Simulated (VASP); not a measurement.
Method: PBE GGA, VASP's PBE PAW potentials (set 64) (plane waves; VASP).

VASP input:

POSCAR:
```
LiH
1.0
  0.0000000000   1.9840810000   1.9840810000
  1.9840810000   0.0000000000   1.9840810000
  1.9840810000   1.9840810000   0.0000000000
Li H
1 1
Cart
  0.0000000000   0.0000000000   0.0000000000
  1.9840810000   1.9840810000   1.9840810000
```

**KPOINTS**
```
Automatic mesh
0
Gamma
4 4 4
0 0 0
```

### INCAR
```
# general
SYSTEM = LiH
PREC   = Normal
ENCUT  = 500
LREAL  = .FALSE.   # projection in real space or not
LASPH  = .TRUE.

# electronic loop
EDIFF  = 1E-8   # SCF stop (eV)
NELM   = 100   # most electronic steps
ALGO   = Normal   # blocked Davidson

# smearing
ISMEAR = 0   # Gaussian
SIGMA  = 0.01   # width (eV)

# functional
GGA    = PE   # PBE

# output
LWAVE  = .TRUE.
LCHARG = .FALSE.
```

POTCAR, in this order: Li_sv_GW H_GW (PBE.64 set). Program: vasp_std.

Output

OSZICAR:
```
       N       E                     dE             d eps       ncg     rms          rms(c)
DAV:   1    -0.383428195911E+01   -0.38343E+01   -0.11795E+03    96   0.478E+02
DAV:   2    -0.810519412002E+01   -0.42709E+01   -0.42709E+01   138   0.703E+01
DAV:   3    -0.816319208901E+01   -0.57998E-01   -0.57998E-01   108   0.694E+00
DAV:   4    -0.816328226496E+01   -0.90176E-04   -0.90176E-04   132   0.372E-01
DAV:   5    -0.816328232403E+01   -0.59070E-07   -0.59070E-07   108   0.958E-03    0.843E+00
DAV:   6    -0.795590097349E+01    0.20738E+00   -0.16669E-01   102   0.199E+00    0.543E+00
DAV:   7    -0.788473410986E+01    0.71167E-01   -0.26513E-01    96   0.273E+00    0.130E+00
DAV:   8    -0.788541173378E+01   -0.67762E-03   -0.64887E-03    96   0.788E-01    0.255E-01
DAV:   9    -0.788534693046E+01    0.64803E-04   -0.25358E-04    96   0.160E-01    0.160E-02
DAV:  10    -0.788535194276E+01   -0.50123E-05   -0.21792E-05    96   0.493E-02    0.725E-03
DAV:  11    -0.788535053698E+01    0.14058E-05   -0.27277E-06   102   0.758E-03    0.102E-03
DAV:  12    -0.788535096944E+01   -0.43246E-06   -0.11136E-07    96   0.485E-03    0.341E-04
DAV:  13    -0.788535098059E+01   -0.11154E-07   -0.70529E-09    60   0.646E-04    0.670E-05
DAV:  14    -0.788535099750E+01   -0.16910E-07   -0.38707E-10    48   0.278E-04    0.338E-05
DAV:  15    -0.788535099880E+01   -0.13004E-08   -0.21144E-11    48   0.612E-05
   1 F= -.78853510E+01 E0= -.78853510E+01  d E =-.331378E-56
```

OUTCAR:
```
------------------------ aborting loop because EDIFF is reached ----------------------------------------
  FORCE on cell =-STRESS in cart. coord.  units (eV):
  Direction    XX          YY          ZZ          XY          YZ          ZX
  --------------------------------------------------------------------------------------
  Total       -0.0399230     -0.0399230     -0.0399230     -0.0000000      0.0000000     -0.0000000
  in kB       -4.0947339     -4.0947339     -4.0947339     -0.0000000      0.0000000     -0.0000000
  external PRESSURE =      -4.0947339 kB  Pullay stress =       0.0000000 kB
  volume of cell :       15.62
      direct lattice vectors                 reciprocal lattice vectors
     0.000000000  1.984081000  1.984081000    -0.252005840  0.252005840  0.252005840
     1.984081000  0.000000000  1.984081000     0.252005840 -0.252005840  0.252005840
     1.984081000  1.984081000  0.000000000     0.252005840  0.252005840 -0.252005840
  FREE ENERGIE OF THE ION-ELECTRON SYSTEM (eV)
  ---------------------------------------------------
  free  energy   TOTEN  =        -7.8853509988 eV

  energy  without entropy=       -7.8853509988  energy(sigma->0) =       -7.88535100
```
(Selected blocks of OUTCAR.)

**OUTCAR**
```
 val. band max:       -0.3179655797   @ k =   0.5000   0.5000   0.0000

 cond. band min:       2.6208790903   @ k =   0.5000   0.5000   0.0000


 Fermi energy:        -0.2075973531

 k-point     1 :       0.0000    0.0000    0.0000
  band No.  band energies     occupation
      1     -44.5934      2.00000
      2      -5.8822      2.00000
      3      16.1745      0.00000
      4      17.8482      0.00000
      5      17.8485      0.00000
      6      17.8485      0.00000

 k-point     2 :       0.2500    0.0000    0.0000
  band No.  band energies     occupation
      1     -44.5651      2.00000
      2      -4.8035      2.00000
      3       9.5491      0.00000
      4      15.0454      0.00000
      5      16.5726      0.00000
      6      16.5729      0.00000

 k-point     3 :       0.5000    0.0000    0.0000
  band No.  band energies     occupation
      1     -44.5392      2.00000
      2      -3.0397      2.00000
      3       4.6399      0.00000
      4      13.6048      0.00000
      5      16.4272      0.00000
      6      16.4274      0.00000

 k-point     4 :       0.2500    0.2500    0.0000
  band No.  band energies     occupation
      1     -44.5595      2.00000
      2      -4.3307      2.00000
      3      10.3004      0.00000
      4      12.8867      0.00000
      5      12.8868      0.00000
      6      16.2166      0.00000

 k-point     5 :       0.5000    0.2500    0.0000
  band No.  band energies     occupation
      1     -44.5323      2.00000
      2      -2.1159      2.00000
      3       5.1588      0.00000
      4       8.7218      0.00000
      5      12.3447      0.00000
      6      16.2923      0.00000

 k-point     6 :      -0.2500    0.2500    0.0000
  band No.  band energies     occupation
      1     -44.5406      2.00000
      2      -3.0799      2.00000
      3       7.2835      0.00000
      4       8.1280      0.00000
      5      15.1626      0.00000
      6      15.7941      0.00000
...
```

The compound is LiH in the rock salt structure. This cell is one point of a volume scan, at 0.92 of the reference volume. The k-mesh is coarse (spacing up to 0.69 per Å, 2π included), so the numbers may not be converged in it. The stress isn't corrected for the finite plane-wave basis (Pulay stress; the zero printed for it is only an input setting). This error makes the pressure too low, so the small negative pressure doesn't show that the cell is stretched beyond PBE's equilibrium volume.
